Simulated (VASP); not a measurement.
# SnO (Romarchite): cell size against the level of theory

Which functional gives the lattice of SnO (Romarchite) as experiment finds it, and is a dearer one worth its cost? The levels: PBE, LDA, r2SCAN and PBE + D3(BJ). LASPH is on for some levels and off for others; the table marks which. The start is a cell from a database of measured crystal structures.

Main program and level: VASP 6.6.1; PBE; plane waves and PAW (Sn_d, O), in the first sound run; inputs show where later runs differ.

## (1) Set-up

Before any relaxation, the start is as follows. The structure is tetragonal, space group P4/nmm (No. 129). The conventional cell has a = 3.799 Å, b = 3.799 Å, c = 4.841 Å, α = 90.00°, β = 90.00°, γ = 90.00°. Nearest to Sn lie 4 O at 2.22 Å. Nearest to O lie 4 Sn at 2.22 Å. Farther neighbours and most contacts between anions are not listed.

Structure file:

```xyz
4
Lattice="3.7986 0.0000 0.0000 0.0000 3.7986 0.0000 0.0000 0.0000 4.8408" Properties=species:S:1:pos:R:3 pbc="T T T"
Sn    1.8993    0.0000    1.1468
Sn    0.0000    1.8993    3.6940
O     0.0000    0.0000    0.0000
O     1.8993    1.8993    0.0000
```

## (2) Relaxation with PBE

Properties are meant for the cell that this level of theory prefers, so cell and atoms are relaxed first (ISIF = 3) until forces and stress are small; EDIFFG sets the threshold. PBE, the usual starting point, adds the gradient of the density.

Contents of INCAR:

```
SYSTEM = SnO
PREC = Accurate
ENCUT = 560
EDIFF = 1E-06
NELM = 100
ISMEAR = -1
SIGMA = 0.05
LREAL = .FALSE.
ALGO = Normal
GGA = PE
NBANDS = 26
LORBIT = 11
LWAVE = .FALSE.
LCHARG = .FALSE.
KPAR = 2
IBRION = 2
NSW = 60
ISIF = 3
EDIFFG = -0.01
```

Contents of POSCAR:

```
SnO
1.0
    3.7986000000      0.0000000000      0.0000000000
    0.0000000000      3.7986000000      0.0000000000
    0.0000000000      0.0000000000      4.8408000000
Sn O
2 2
Direct
    0.5000000000      0.0000000000      0.2369000000
    0.0000000000      0.5000000000      0.7631000000
    0.0000000000      0.0000000000      0.0000000000
    0.5000000000      0.5000000000      0.0000000000
```

Contents of KPOINTS:

```
Automatic mesh
0
Gamma
6 6 5
0 0 0
```

The projector-augmented-wave data sets are Sn_d and O (PBE family, release 64).

The run is started by

```bash
$ mpirun -np 2 vasp_std
```

The program printed:

```text
[banner, memory and clock lines left out]
running    2 mpi-ranks, on    1 nodes
 distrk:  each k-point on    1 cores,    2 groups
 distr:  one band on    1 cores,    1 groups

 POSCAR found type information on POSCAR SnO
 POSCAR found :  2 types and       4 ions
 LDA part: xc-table for (Slater+PW92), standard interpolation
 POSCAR, INCAR and KPOINTS ok, starting setup
 FFT: planning ... GRIDC
 FFT: planning ... GRID_SOFT
 FFT: planning ... GRID
 WAVECAR not read
 entering main loop
       N       E                     dE             d eps       ncg     rms          rms(c)
DAV:   1     0.410238924383E+03    0.41024E+03   -0.21192E+04  1604   0.247E+03
DAV:   2     0.367021646718E+02   -0.37354E+03   -0.36328E+03  1624   0.559E+02
DAV:   3    -0.233113314913E+02   -0.60013E+02   -0.58751E+02  1776   0.192E+02
DAV:   4    -0.262825713693E+02   -0.29712E+01   -0.29553E+01  1906   0.443E+01
DAV:   5    -0.263453745325E+02   -0.62803E-01   -0.62764E-01  1810   0.706E+00    0.117E+01
DAV:   6    -0.226729160441E+02    0.36725E+01   -0.18428E+01  2544   0.479E+01    0.485E+00
DAV:   7    -0.226804747578E+02   -0.75587E-02   -0.20754E+00  1816   0.920E+00    0.252E+00
DAV:   8    -0.226728668085E+02    0.76079E-02   -0.34963E-01  2284   0.441E+00    0.867E-01
DAV:   9    -0.226616199646E+02    0.11247E-01   -0.74710E-02  2456   0.294E+00    0.246E-01
DAV:  10    -0.226631184447E+02   -0.14985E-02   -0.10757E-02  2288   0.978E-01    0.170E-01
DAV:  11    -0.226625795615E+02    0.53888E-03   -0.30652E-03  2394   0.564E-01    0.267E-02
DAV:  12    -0.226626422812E+02   -0.62720E-04   -0.50365E-04  1650   0.129E-01    0.457E-02
DAV:  13    -0.226626241477E+02    0.18133E-04   -0.87459E-05  2280   0.107E-01    0.484E-03
DAV:  14    -0.226626243427E+02   -0.19497E-06   -0.10389E-05  1748   0.198E-02    0.607E-03
DAV:  15    -0.226626245053E+02   -0.16260E-06   -0.51531E-07   914   0.621E-03
   1 F= -.22662625E+02 E0= -.22661730E+02  d E =-.226626E+02
 curvature:   0.00 expect dE= 0.000E+00 dE for cont linesearch  0.000E+00
 trial: gam= 0.00000 g(F)=  0.350E-01 g(S)=  0.174E+00 ort = 0.000E+00 (trialstep = 0.100E+01)
 search vector abs. value=  0.209E+00
 bond charge predicted
       N       E                     dE             d eps       ncg     rms          rms(c)
DAV:   1    -0.247459591320E+02   -0.20833E+01   -0.62522E+01  1972   0.127E+02    0.956E+00
DAV:   2    -0.230306250361E+02    0.17153E+01   -0.82448E+00  1866   0.288E+01    0.327E+00
DAV:   3    -0.227415126267E+02    0.28911E+00   -0.80243E-01  1904   0.131E+01    0.157E+00
DAV:   4    -0.226714397075E+02    0.70073E-01   -0.23217E-01  2270   0.687E+00    0.373E-01
DAV:   5    -0.226679424207E+02    0.34973E-02   -0.33256E-02  2070   0.168E+00    0.190E-01
DAV:   6    -0.226669226811E+02    0.10197E-02   -0.20635E-03  2058   0.450E-01    0.780E-02
DAV:   7    -0.226668962005E+02    0.26481E-04   -0.36504E-04  2232   0.182E-01    0.233E-02
DAV:   8    -0.226668897123E+02    0.64882E-05   -0.79057E-05  2168   0.713E-02    0.763E-03
DAV:   9    -0.226668918210E+02   -0.21087E-05   -0.91997E-06  1654   0.215E-02    0.397E-03
DAV:  10    -0.226668926881E+02   -0.86703E-06   -0.38371E-07   876   0.464E-03
   2 F= -.22666893E+02 E0= -.22666440E+02  d E =-.426818E-02
[... from here on, the cycles between the ionic steps are left out ...]
   3 F= -.22713357E+02 E0= -.22712707E+02  d E =-.507329E-01
   4 F= -.22713351E+02 E0= -.22712696E+02  d E =-.507264E-01
   5 F= -.22716891E+02 E0= -.22716458E+02  d E =-.354034E-02
   6 F= -.22718742E+02 E0= -.22718516E+02  d E =-.539071E-02
   7 F= -.22718754E+02 E0= -.22718541E+02  d E =-.540279E-02
   8 F= -.22719988E+02 E0= -.22719804E+02  d E =-.123393E-02
   9 F= -.22721113E+02 E0= -.22720960E+02  d E =-.235950E-02
  10 F= -.22722209E+02 E0= -.22722105E+02  d E =-.345511E-02
  11 F= -.22722927E+02 E0= -.22722831E+02  d E =-.718043E-03
  12 F= -.22723321E+02 E0= -.22723235E+02  d E =-.111260E-02
  13 F= -.22723333E+02 E0= -.22723248E+02  d E =-.112423E-02
  14 F= -.22723333E+02 E0= -.22723247E+02  d E =-.112379E-02
  15 F= -.22723372E+02 E0= -.22723288E+02  d E =-.392872E-04
 ZBRENT: can't locate minimum, use default step
 trial-energy change:   -0.000039  1 .order   -0.000041   -0.000046   -0.000037
 step:   1.6380(harm=  2.0821)  dis= 0.00215  next Energy=   -22.723450 (dE=-0.117E-03)
 bond charge predicted
       N       E                     dE             d eps       ncg     rms          rms(c)
DAV:   1    -0.227262837547E+02   -0.29115E-02   -0.12026E-01  1866   0.329E+00    0.337E-01
DAV:   2    -0.227240372909E+02    0.22465E-02   -0.91283E-03  1970   0.907E-01    0.151E-01
DAV:   3    -0.227235726344E+02    0.46466E-03   -0.10187E-03  1946   0.515E-01    0.749E-02
DAV:   4    -0.227234370484E+02    0.13559E-03   -0.29447E-04  2270   0.247E-01    0.195E-02
DAV:   5    -0.227234310874E+02    0.59610E-05   -0.82310E-05  2154   0.995E-02    0.908E-03
DAV:   6    -0.227234294260E+02    0.16614E-05   -0.90748E-06  1762   0.264E-02    0.293E-03
DAV:   7    -0.227234296534E+02   -0.22739E-06   -0.86575E-07   794   0.999E-03
  16 F= -.22723430E+02 E0= -.22723351E+02  d E =-.970643E-04
 curvature:  -3.97 expect dE=-0.190E-04 dE for cont linesearch -0.598E-06
 trial: gam= 0.00192 g(F)=  0.260E-06 g(S)=  0.454E-05 ort =-0.833E-05 (trialstep = 0.655E+00)
 search vector abs. value=  0.477E-05
 reached required accuracy - stopping structural energy minimisation
```

It took 1.8 min on 2 MPI ranks of Intel Xeon 6975P-C (Granite Rapids), shared host; peak memory 0.42 GiB.

Lines that name or quote the potential files are left out of all logs, and their timing lines are given in words.

From OUTCAR (step 2):

```text
ion  position               nearest neighbor table
   1  0.500  0.000  0.237-   3 2.22   4 2.22   4 2.22   3 2.22   2 3.53   2 3.53   2 3.53   2 3.53
                             2 3.70   2 3.70   2 3.70   2 3.70
   2  0.000  0.500  0.763-   3 2.22   4 2.22   3 2.22   4 2.22   1 3.53   1 3.53   1 3.53   1 3.53
                             1 3.70   1 3.70   1 3.70   1 3.70
   3  0.000  0.000  0.000-   1 2.22   2 2.22   2 2.22   1 2.22
   4  0.500  0.500  0.000-   1 2.22   2 2.22   1 2.22   2 2.22

  LATTYP: Found a simple tetragonal cell.
 ALAT       =     3.7986000000
 C/A-ratio  =     1.2743642395

 Subroutine GETGRP returns: Found 16 space group operations
 (whereof  8 operations were pure point group operations)

The static configuration has the point symmetry D_2d.
 The point group associated with its full space group is D_4h.

 Found     30 irreducible k-points:

   k-points           NKPTS =     30   k-points in BZ     NKDIM =     30   number of bands    NBANDS=     26

   dimension x,y,z NGX =    30 NGY =   30 NGZ =   40
   dimension x,y,z NGXF=    60 NGYF=   60 NGZF=   80

   ENCUT  =  560.0 eV  41.16 Ry    6.42 a.u.   7.33  7.33  9.34*2*pi/ulx,y,z

   NELECT =      40.0000    total number of electrons

 k-points in reciprocal lattice and weights: Automatic mesh
   0.00000000  0.00000000  0.00000000       0.006
   0.16666667  0.00000000  0.00000000       0.022
   0.33333333  0.00000000  0.00000000       0.022
   0.50000000  0.00000000  0.00000000       0.011
   0.16666667  0.16666667  0.00000000       0.022
   0.33333333  0.16666667  0.00000000       0.044
   0.50000000  0.16666667  0.00000000       0.022
   0.33333333  0.33333333  0.00000000       0.022
   0.50000000  0.33333333  0.00000000       0.022
[...]
0.50000000  0.33333333  0.40000000       0.044
   0.50000000  0.50000000  0.40000000       0.011

 average (electrostatic) potential at core
       1-100.7598       2-100.7598       3 -69.5153       4 -69.5153

 E-fermi :   6.4226

 k-point     1 :       0.0000    0.0000    0.0000
  band No.  band energies     occupation
    ...
     16       0.3864      2.00000
     17       3.0475      2.00000
     18       3.3293      2.00000
     19       3.3293      2.00000
     20       6.2000      1.97695
     21       8.1314      0.00000
     22      10.3347      0.00000
     23      11.0598      0.00000
     24      11.0598      0.00000
     25      11.7444      0.00000
    ...

 k-point     2 :       0.1667    0.0000    0.0000
  band No.  band energies     occupation
    ...
     16       0.5579      2.00000
     17       2.6908      2.00000
     18       3.0977      2.00000
     19       3.1331      2.00000
     20       6.1278      1.99451
     21       8.8717      0.00000
     22       9.5761      0.00000
     23      10.9328      0.00000
     24      11.1183      0.00000
     25      11.2192      0.00000
    ...

 k-point     3 :       0.3333    0.0000    0.0000
  band No.  band energies     occupation
    ...
     16       1.0407      2.00000
     17       2.2358      2.00000
     18       2.4971      2.00000
     19       2.9895      2.00000
     20       5.2112      2.00000
     21       8.9992      0.00000
     22       9.6613      0.00000
     23      10.9347      0.00000
     24      11.6436      0.00000
     25      11.7555      0.00000
    ...

  Total        0.0135866      0.0135866     -0.0026288      0.0000000      0.0000000      0.0000000
  in kB        0.2887851      0.2887851     -0.0558751      0.0000000      0.0000000      0.0000000
  external PRESSURE =       0.1738984 kB  Pullay stress =       0.0000000 kB

  energy-cutoff  :      560.00
  volume of cell :       75.38
      direct lattice vectors                 reciprocal lattice vectors
     3.867551867  0.000000000  0.000000000     0.258561497  0.000000000  0.000000000
     0.000000000  3.867551867 -0.000000000     0.000000000  0.258561497 -0.000000000
     0.000000000  0.000000000  5.039349040     0.000000000  0.000000000  0.198438328

 POSITION                                       TOTAL-FORCE (eV/Angst)
 -----------------------------------------------------------------------------------
      1.93378      0.00000      1.16294        -0.000000     -0.000000     -0.001642
      0.00000      1.93378      3.87641        -0.000000      0.000000      0.001642
      0.00000      0.00000     -0.00000        -0.000000      0.000000      0.000000
      1.93378      1.93378     -0.00000         0.000000     -0.000000      0.000000
 -----------------------------------------------------------------------------------
    total drift:                                0.000000      0.000000      0.000000

  FREE ENERGIE OF THE ION-ELECTRON SYSTEM (eV)
  ---------------------------------------------------
  free  energy   TOTEN  =       -22.7234296534 eV

  energy  without entropy=      -22.7232727182  energy(sigma->0) =      -22.72335119

 reached required accuracy - stopping structural energy minimisation

 total charge
# of ion       s       p       d       tot
------------------------------------------
    1        1.267   0.755  10.059  12.081
    2        1.267   0.755  10.059  12.081
    3        1.576   3.417   0.000   4.993
    4        1.576   3.417   0.000   4.993
--------------------------------------------------
tot          5.685   8.345  20.118  34.148

[... 3 further parts left out ...]
```

The gap is read on the k-mesh alone, so it is an upper bound where the band edges lie off the mesh. The bonds form layers, held to each other by dispersion, which PBE lacks, so the spacing between them is unreliable. The run keeps the 16 symmetry operations of its start, so it cannot find a distortion of lower symmetry.

The steps of the relaxation:

```
step  energy less that of the first step (eV)  largest force (eV/Å)  pressure (GPa)  volume (Å³)
   1                                   0.0000                0.6027            5.01        69.85
   2                                  -0.0043                0.8980           -3.54        75.51
   3                                  -0.0507                0.2068            0.27        72.64
   4                                  -0.0507                0.1913            0.37        72.59
   5                                  -0.0543                0.1190            0.26        73.03
   6                                  -0.0561                0.0227            0.14        73.62
   7                                  -0.0561                0.0138            0.13        73.67
   8                                  -0.0574                0.0301           -0.03        73.99
   9                                  -0.0585                0.0495           -0.18        74.38
  10                                  -0.0596                0.0886           -0.45        75.17
  11                                  -0.0603                0.0469           -0.21        75.17
  12                                  -0.0607                0.0055            0.06        75.18
  13                                  -0.0607                0.0165            0.09        75.18
  14                                  -0.0607                0.0134            0.09        75.18
  15                                  -0.0607                0.0104            0.08        75.23
  16                                  -0.0608                0.0016            0.02        75.38
```

```
conventional cell, symmetrised  before  after  change
                         a (Å)   3.799  3.868  +1.8 %
                         b (Å)   3.799  3.868  +1.8 %
                         c (Å)   4.841  5.039  +4.1 %
              volume (Å³/atom)   17.46  18.84  +7.9 %
```

The atoms that moved most (Å, as changes of fractional coordinates times the final cell):

```
atom     dx     dy      dz  length
 Sn1  0.000  0.000  -0.031   0.031
 Sn2  0.000  0.000   0.031   0.031
```

The relaxed structure:

```cif
data_structure
_symmetry_space_group_name_H-M 'P 1'
_symmetry_Int_Tables_number 1
_cell_length_a 3.8676
_cell_length_b 3.8676
_cell_length_c 5.0393
_cell_angle_alpha 90.000
_cell_angle_beta 90.000
_cell_angle_gamma 90.000
_cell_volume 75.38
loop_
_atom_site_label
_atom_site_type_symbol
_atom_site_fract_x
_atom_site_fract_y
_atom_site_fract_z
_atom_site_occupancy
Sn1 Sn 0.50000 0.00000 0.23077 1
Sn2 Sn 0.00000 0.50000 0.76923 1
O3 O 0.00000 0.00000 0.00000 1
O4 O 0.50000 0.50000 0.00000 1
```

Numbers from this step:

* electrons: 40
* bands: 26
* irreducible k-points: 30
* symmetry operations: 16
* free energy (TOTEN): -22.72 eV
* energy at zero smearing: -22.72 eV
* Fermi energy: 6.423 eV
* pressure: 0.01739 GPa
* metallic: no
* valence top at k: 0, 0, 0
* conduction bottom at k: 0.5, 0.5, 0
* least direct gap at k: 0, 0, 0
* SCF cycles over all ionic steps: 117
* gap on the k-mesh: 0.4431 eV
* least direct gap on the k-mesh: 1.931 eV

It ends with a largest force of 0.002 eV/Å and a pressure of 0.02 GPa. The volume lies +7.9 % from that of the database's start. The conventional cell has a = 3.868 and c = 5.039 Å.

(Continued in part 2 of 3.)

[Lines on the potential files, build, host, timing and source positions are cut from VASP's logs without a mark.]

[Logs are printed without paths, hosts, clocks, repeated set-up lines and the standing remarks that a program may print on its own settings, such as how far it seeks lower states.]

[Hosts, paths, dates, database ids (printed as entryN), source tags and the programs' standing remarks are cut or masked in the printed files.]

[A measured line is paired with the nearest computed mode of its activity, which favours agreement.]

[In band tables of VASP the shares of atoms and orbitals are scaled to a sum of 1 inside the atoms' spheres.]
